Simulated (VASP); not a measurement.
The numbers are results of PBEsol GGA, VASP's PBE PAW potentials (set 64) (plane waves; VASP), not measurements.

The input files of a VASP run:

### INCAR
```
# general
SYSTEM  = MnN
PREC    = Accurate
ENCUT   = 600
LREAL   = .False.
LASPH   = .True.

# electronic loop
EDIFF   = 1E-7
NELM    = 100
ALGO    = Normal
LMAXMIX = 4

# smearing
ISMEAR  = 1
SIGMA   = 0.1

# functional
GGA     = PS

# spin
ISPIN   = 2
MAGMOM  = 2.5 0.0

# ions
IBRION  = 2
NSW     = 40
ISIF    = 3
EDIFFG  = -0.01
PSTRESS = 10

# output
LWAVE   = .False.
LCHARG  = .False.
LORBIT  = 10
```

POSCAR:
```
MnN
1
    1.4270742210     0.8239218887     2.3303891861
   -1.4270742210     0.8239218887     2.3303891861
    0.0000000000    -1.6478429038     2.3303892143
Mn N
1 1
Direct
  0.7500170920   0.7500170920   0.7500170919
  0.2499829080   0.2499829080   0.2499829081
```

**KPOINTS**
```
Automatic mesh
0
Gamma
14 14 14
0 0 0
```

POTCAR, in this order: Mn_pv N (PBE.64 set). Program: vasp_std.

What VASP printed:

**OSZICAR**
```
       N       E                     dE             d eps       ncg     rms          rms(c)
DAV:   1     0.147277204040E+03    0.14728E+03   -0.11694E+04 16184   0.181E+03
DAV:   2    -0.161526337410E+02   -0.16343E+03   -0.15516E+03 16680   0.422E+02
DAV:   3    -0.230882808166E+02   -0.69356E+01   -0.68522E+01 18738   0.961E+01
DAV:   4    -0.231534742352E+02   -0.65193E-01   -0.65150E-01 19230   0.981E+00
DAV:   5    -0.231540307067E+02   -0.55647E-03   -0.55644E-03 18840   0.900E-01    0.248E+01
DAV:   6    -0.210432531297E+02    0.21108E+01   -0.24855E+01 18522   0.829E+01    0.177E+01
DAV:   7    -0.190780917807E+02    0.19652E+01   -0.96967E+00 17710   0.526E+01    0.939E+00
DAV:   8    -0.189574110440E+02    0.12068E+00   -0.59496E-01 18258   0.118E+01    0.437E+00
DAV:   9    -0.189603239402E+02   -0.29129E-02   -0.11575E-01 21310   0.513E+00    0.159E+00
DAV:  10    -0.189516748740E+02    0.86491E-02   -0.27629E-02 17734   0.276E+00    0.713E-01
DAV:  11    -0.189500273172E+02    0.16476E-02   -0.83743E-03 22380   0.142E+00    0.186E-01
DAV:  12    -0.189500969323E+02   -0.69615E-04   -0.92768E-04 18654   0.333E-01    0.769E-02
DAV:  13    -0.189500905826E+02    0.63496E-05   -0.38677E-05 19968   0.711E-02    0.409E-02
DAV:  14    -0.189500914463E+02   -0.86371E-06   -0.10746E-05 19062   0.381E-02    0.112E-02
DAV:  15    -0.189500917783E+02   -0.33196E-06   -0.69419E-07 17856   0.132E-02    0.543E-03
DAV:  16    -0.189500917851E+02   -0.68499E-08   -0.35660E-07 17004   0.962E-03
   1 F= -.18847479E+02 E0= -.18847735E+02  d E =-.188475E+02  mag=     2.6065
```

### OUTCAR
```
------------------------ aborting loop because EDIFF is reached ----------------------------------------
  FORCE on cell =-STRESS in cart. coord.  units (eV):
  Direction    XX          YY          ZZ          XY          YZ          ZX
  --------------------------------------------------------------------------------------
  Total        0.0973390      0.0973390      0.0975335      0.0000000      0.0000000     -0.0000000
  in kB        9.4860521      9.4860501      9.5049980      0.0000000      0.0000011     -0.0000000
  external PRESSURE =      -0.5076333 kB  Pullay stress =      10.0000000 kB
  volume of cell :       16.44
      direct lattice vectors                 reciprocal lattice vectors
     1.427074221  0.823921889  2.330389186     0.350367201  0.202284621  0.143037599
    -1.427074221  0.823921889  2.330389186    -0.350367201  0.202284621  0.143037599
     0.000000000 -1.647842904  2.330389214     0.000000000 -0.404569237  0.143037674
 POSITION                                       TOTAL-FORCE (eV/Angst)
 -----------------------------------------------------------------------------------
      0.00000      0.00000      5.24350         0.000000     -0.000000     -0.001287
      0.00000      0.00000      1.74767         0.000000      0.000000      0.001287
 -----------------------------------------------------------------------------------
    total drift:                                0.000000     -0.000000      0.000007
  FREE ENERGIE OF THE ION-ELECTRON SYSTEM (eV)
  ---------------------------------------------------
  free  energy   TOTEN  =       -18.9500917851 eV

  energy  without entropy=      -18.9508613129  energy(sigma->0) =      -18.95034829
  enthalpy is  TOTEN    =       -18.8474789766 eV   P V=        0.1026128085

 total charge

# of ion       s       p       d       tot
------------------------------------------
    1        0.316   6.389   5.159  11.864
    2        1.229   2.482   0.000   3.711
--------------------------------------------------
tot          1.545   8.871   5.159  15.575

 magnetization (x)

# of ion       s       p       d       tot
------------------------------------------
    1        0.024   0.018   2.466   2.508
    2        0.003   0.044   0.000   0.046
--------------------------------------------------
tot          0.027   0.062   2.466   2.554

 reached required accuracy - stopping structural energy minimisation
```
(Selected blocks of OUTCAR.)

The moments were started parallel, and other spin orders were not tried in this run.

The structure was generated: MnN was put into the alpha-GeTe type (R3m), which need not be its known phase. It was relaxed first under an external pressure of 1 GPa. The relaxed cell has space group Fm-3m.
